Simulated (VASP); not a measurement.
These are PBE GGA, VASP's PBE PAW potentials (set 64) (plane waves; VASP) values and carry that method's errors.

A VASP calculation is set up with these files.

**POSCAR**
```
ZrSe2
1
    3.8179672858    -0.0000000000     0.0000000000
   -1.9089836429     3.3064569442    -0.0000000000
   -0.0000000000     0.0000000000     6.4363263963
Zr Se
1 2
Direct
  0.0000000000   1.0000000000   1.0000000000
  0.6666670000   0.3333330000   0.7551810786
  0.3333330000   0.6666670000   0.2448189214
```

INCAR:
```
SYSTEM = ZrSe2
PREC = Accurate
ENCUT = 400
EDIFF = 1E-6
NELM = 100
ALGO = Normal
LREAL = .FALSE.
LASPH = .TRUE.
ISMEAR = 0
SIGMA = 0.05
GGA = PE
LMAXMIX = 4
LWAVE = .FALSE.
LCHARG = .FALSE.
IBRION = 2
ISIF = 3
NSW = 60
EDIFFG = -0.02
```

File KPOINTS:
```
K-points
0
G
6 6 3
```

POTCAR, in this order: Zr_sv Se (PBE.64 set). Program: vasp_std.

Question: What will the output report for the number of irreducible k-points (NKPTS), largest plane-wave count, number of space-group operations, FFT grid (NGX, NGY, NGZ)?

Answer: 
number of irreducible k-points (NKPTS): 17
largest plane-wave count: 1497
number of space-group operations: 12
FFT grid (NGX, NGY, NGZ): 28 × 28 × 42

The structure comes from a computed database's ZrSe2 entry (P-3m1); how it stands against other phases isn't given here. This run relaxes it. Symmetry was kept, so distortions that lower it aren't found. The start is the result of an earlier pass.
